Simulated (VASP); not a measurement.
OSZICAR of a VASP run on Mg$_{2}$Ge (antifluorite):

**OSZICAR**
```
       N       E                     dE             d eps       ncg     rms          rms(c)
DAV:   1     0.901118294457E+02    0.90112E+02   -0.92502E+03   794   0.235E+03
DAV:   2     0.957827266801E+01   -0.80534E+02   -0.77819E+02   794   0.435E+02
DAV:   3    -0.132905248368E+01   -0.10907E+02   -0.10815E+02   964   0.104E+02
DAV:   4    -0.165278337788E+01   -0.32373E+00   -0.32364E+00   869   0.195E+01
DAV:   5    -0.166051658340E+01   -0.77332E-02   -0.77331E-02   956   0.323E+00    0.337E+00
DAV:   6    -0.114588493227E+01    0.51463E+00   -0.92797E-01   929   0.632E+00    0.166E+00
DAV:   7    -0.108875654207E+01    0.57128E-01   -0.35917E-01   924   0.425E+00    0.608E-01
DAV:   8    -0.110121300852E+01   -0.12456E-01   -0.36573E-02   899   0.327E+00    0.166E-01
DAV:   9    -0.110170345418E+01   -0.49045E-03   -0.36226E-03   914   0.112E+00    0.342E-02
DAV:  10    -0.110182642987E+01   -0.12298E-03   -0.32615E-04   804   0.200E-01    0.197E-02
DAV:  11    -0.110183715999E+01   -0.10730E-04   -0.24642E-05   864   0.671E-02    0.291E-03
DAV:  12    -0.110183876322E+01   -0.16032E-05   -0.42536E-06   859   0.174E-02    0.142E-03
DAV:  13    -0.110183891304E+01   -0.14982E-06   -0.23409E-07   487   0.503E-03
   1 F= -.11018389E+01 E0= -.11018843E+01  d E =-.110184E+01
       N       E                     dE             d eps       ncg     rms          rms(c)
DAV:   1    -0.180670446629E+01   -0.70487E+00   -0.99653E+00   959   0.646E+01    0.442E+00
DAV:   2    -0.129512250222E+01    0.51158E+00   -0.86567E-01   909   0.156E+01    0.230E+00
DAV:   3    -0.115874953302E+01    0.13637E+00   -0.20393E-01   914   0.703E+00    0.580E-01
DAV:   4    -0.114434585104E+01    0.14404E-01   -0.14081E-02   864   0.186E+00    0.175E-01
DAV:   5    -0.114393979101E+01    0.40606E-03   -0.67316E-04   857   0.259E-01    0.781E-02
DAV:   6    -0.114393614725E+01    0.36438E-05   -0.95689E-05   949   0.181E-01    0.147E-02
DAV:   7    -0.114393286457E+01    0.32827E-05   -0.79476E-06   934   0.415E-02    0.609E-03
DAV:   8    -0.114393227392E+01    0.59065E-06   -0.44825E-06   649   0.425E-02
   2 F= -.11439323E+01 E0= -.11439806E+01  d E =-.420934E-01
       N       E                     dE             d eps       ncg     rms          rms(c)
DAV:   1    -0.114640660175E+01   -0.24737E-02   -0.33897E-02   939   0.346E+00    0.273E-01
DAV:   2    -0.114453117470E+01    0.18754E-02   -0.32629E-03   904   0.101E+00    0.139E-01
DAV:   3    -0.114403213807E+01    0.49904E-03   -0.66508E-04   914   0.404E-01    0.378E-02
DAV:   4    -0.114397381790E+01    0.58320E-04   -0.49226E-05   892   0.110E-01    0.117E-02
DAV:   5    -0.114397179864E+01    0.20193E-05   -0.20201E-06   734   0.153E-02    0.455E-03
DAV:   6    -0.114397166172E+01    0.13692E-06   -0.31962E-07   397   0.105E-02
   3 F= -.11439717E+01 E0= -.11440203E+01  d E =-.421327E-01
```

Q: Which electronic solver shows in the log?

A: It is blocked Davidson (ALGO = Normal, or the opening steps of other solvers). The INCAR had ALGO = Normal.

Q: Can the final energy be trusted as converged?

A: The calculation finished and met its thresholds. It stopped with EDIFF = 1E-6, NELM = 100, NSW = 60 and EDIFFG = -0.02 after 3 ionic steps (vdW-DF2, plane waves, VASP's PBE PAW potentials (set 64)). Energy and stress use the plane-wave basis of the starting cell.

The compound is Mg2Ge in the antifluorite structure. This run relaxes it. Symmetry was kept, so distortions that lower it aren't found.
